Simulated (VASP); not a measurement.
Computed with PBE GGA, VASP's PBE PAW potentials (set 64) (plane waves; VASP).

VASP input:

INCAR:
```
! general
SYSTEM=Mg2Si
PREC  =Accurate
ENCUT =400
LREAL =.FALSE.
LASPH =.TRUE.

! electronic loop
EDIFF =1E-6
NELM  =100
ALGO  =Normal

! smearing
ISMEAR=0
SIGMA =0.05

! functional
GGA   =PE

! ions
ISIF  =2

! output
LWAVE =.FALSE.
LCHARG=.FALSE.
```

KPOINTS:
```
Automatic mesh
0
Gamma
5 5 5
0 0 0
```

File POSCAR:
```
Mg2Si
1
    0.0000000000     3.2385000000     3.2385000000
    3.2385000000     0.0000000000     3.2385000000
    3.2385000000     3.2385000000     0.0000000000
Mg Si
2 1
Direct
  0.2500000000   0.2500000000   0.2500000000
  0.7500000000   0.7500000000   0.7500000000
  0.0000000000   0.0000000000   0.0000000000
```

POTCAR, in this order: Mg Si (PBE.64 set). Program: vasp_std.

### Question
What does the run give for the energy per atom (σ→0), pressure?

### Answer

| Quantity | Value |
|---|---|
| energy per atom (σ→0) | -2.943 eV/atom |
| pressure | -2.72 GPa |

OSZICAR:
```
...
DAV:   7    -0.882773902535E+01    0.68713E-01   -0.40725E-01   184   0.283E+00    0.887E-01
DAV:   8    -0.882767308112E+01    0.65944E-04   -0.12360E-02   160   0.802E-01    0.220E-01
DAV:   9    -0.882767711442E+01   -0.40333E-05   -0.18575E-04   280   0.103E-01    0.157E-01
DAV:  10    -0.882778319340E+01   -0.10608E-03   -0.24927E-04   176   0.901E-02    0.691E-02
DAV:  11    -0.882777619592E+01    0.69975E-05   -0.10367E-05   184   0.170E-02    0.369E-02
DAV:  12    -0.882777427566E+01    0.19203E-05   -0.15719E-05   168   0.186E-02    0.537E-03
DAV:  13    -0.882777436247E+01   -0.86805E-07   -0.46584E-07   128   0.455E-03
   1 F= -.88277744E+01 E0= -.88277744E+01  d E =-.190349E-10
```

The compound is Mg2Si in the antifluorite structure. The cell was not relaxed at this level.
